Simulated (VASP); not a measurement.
Computed with exact exchange on PBE orbitals, VASP's PBE PAW potentials (set 64) (plane waves; VASP).

VASP input:

### KPOINTS
```
Automatic mesh
0
Gamma
6 6 6
0 0 0
```

**POSCAR**
```
BP
1
    0.0000000000     2.2077770000     2.2077770000
    2.2077770000     0.0000000000     2.2077770000
    2.2077770000     2.2077770000     0.0000000000
B P
1 1
Direct
  0.0000000000   0.0000000000   0.0000000000
  0.2500000000   0.2500000000   0.2500000000
```

### INCAR
```
# general
SYSTEM   = BP
PREC     = Normal
ENCUT    = 500
LREAL    = .FALSE.
LASPH    = .TRUE.
ISYM     = 3

# electronic loop
EDIFF    = 1E-8
NELM     = 1
ALGO     = Eigenval

# smearing
ISMEAR   = 0
SIGMA    = 0.01

# functional
GGA      = PE
AGGAC    = 0.0
ALDAC    = 0.0
LHFCALC  = .TRUE.
AEXX     = 1.0
PRECFOCK = Normal

# output
LWAVE    = .FALSE.
LCHARG   = .FALSE.
```

POTCAR, in this order: B_GW P_GW (PBE.64 set). Program: vasp_std. Read from the step before: WAVECAR.

The run wrote:

**OSZICAR**
```
       N       E                     dE             d eps       ncg     rms          rms(c)
EIG:   1    -0.207806665882E+02   -0.20781E+02    0.00000E+00     0   0.000E+00
   1 F= -.20780667E+02 E0= -.20780667E+02  d E =-.850867E-15
```

### OUTCAR
```
------------------------ aborting loop because EDIFF is reached ----------------------------------------
  volume of cell :       21.52
      direct lattice vectors                 reciprocal lattice vectors
     0.000000000  2.207777000  2.207777000    -0.226472148  0.226472148  0.226472148
     2.207777000  0.000000000  2.207777000     0.226472148 -0.226472148  0.226472148
     2.207777000  2.207777000  0.000000000     0.226472148  0.226472148 -0.226472148
  FREE ENERGIE OF THE ION-ELECTRON SYSTEM (eV)
  ---------------------------------------------------
  free  energy   TOTEN  =       -20.7806665882 eV

  energy  without entropy=      -20.7806665882  energy(sigma->0) =      -20.78066659

  exchange ACFDT corr.  =        -0.00000000  see jH, gK, PRB 81, 115126
```
(Selected blocks of OUTCAR.)

The energy is the Hartree–Fock expression evaluated once on PBE orbitals and holds no correlation energy. The 6×6×6 mesh is coarse, and exact exchange converges slowly in k-points.

The compound is BP in the zinc blende structure. This cell is one point of a volume scan, at 0.92 of the reference volume.
